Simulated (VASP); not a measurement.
Runs of VASP 6.6.1 on RbCo3Ag. It takes space group Pm-3m (No. 221, cubic). The conventional cell has a = 4.280 Å, b = 4.280 Å, c = 4.280 Å, α = 90.00°, β = 90.00°, γ = 90.00°. Around Rb (site symmetry m-3m) lie 12 Co at 3.03 Å. Around Co (site symmetry 4/mmm) lie 2 Ag at 2.14 Å. Ag (site symmetry m-3m) has 6 Co at 2.14 Å as nearest neighbours. The cell was built by a generator and needn't be a form met in nature.

```tsv
task	level	potentials or basis	spin	U	fixed moment (μB)	cell	cutoff (eV)	smearing	LDAUTYPE	hund's J	other keys	gap on the mesh (eV)	pressure (GPa)	moment (μB)	relaxed volume (Å³/atom)
single point	PBE	VASP PAW PBE potentials, release 64 (Rb_sv, Co, Ag)	collinear, ferromagnetic start	-	-	as given	520	fermi-dirac 0.05 eV	-	-	-	none	45.0	4.49	-
relaxation of cell and atoms	PBE	VASP PAW PBE potentials, release 64 (Rb_sv, Co, Ag)	collinear, ferromagnetic start	-	-	relaxed	600	methfessel-paxton 0.2 eV	-	-	-	none	0.0	6.21	(a)
optical spectrum	PBE+TS+U	VASP PAW PBE potentials, release 64 (Rb_sv, Co, Ag)	collinear, antiferromagnetic start	Ag d U = 3.5 eV, J = 0.5 eV, Co d U = 6.2 eV, J = 0.5 eV	3	as given	520	fermi-dirac 0.2 eV	2	0.5	NELMDL = -12; ISMEAR = -1; SIGMA = 0.2	-	41.0	3.00	-
relaxation of cell and atoms	LDA	VASP PAW LDA potentials, release 64 (Rb_sv, Co, Ag)	collinear, ferromagnetic start	-	-	relaxed	600	methfessel-paxton 0.2 eV	-	-	-	none	0.0	5.64	21.03
```

Alike in all rows: k mesh 6 × 6 × 6.

Q: Estimate the missing entries.

A: (a) 24.29.

Caveats: the pressure on the cell as given is tens of GPa (some runs); the volume moved by over 15 % at a fixed basis, so the end points are rough (some runs); spectra need much finer meshes, so this one isn't converged (some runs); independent-particle spectra lack excitons (some runs); the total moment is fixed, so each spin has its own Fermi level (some runs); the U is typed as a test and isn't derived for this compound (some runs).

A k mesh can miss the band edges, and the runs leave out spin-orbit coupling on Ag, Rb.

A gap of «none» marks a metal or a gap under the smearing width.

Cost: 4 timed runs behind this (inputs of 5 atoms) needed 45 s to 12 min of wall time each, on one MPI rank of Intel Xeon 6975P-C (Granite Rapids). For example: PBE single point, 45 s; LDA cell relaxation, 3.3 min; PBE cell relaxation, 5.1 min. Launch command: `mpirun -np 1 vasp_std > vasp.out`. Each time covers all that its run computed. The hosts were shared with other jobs.
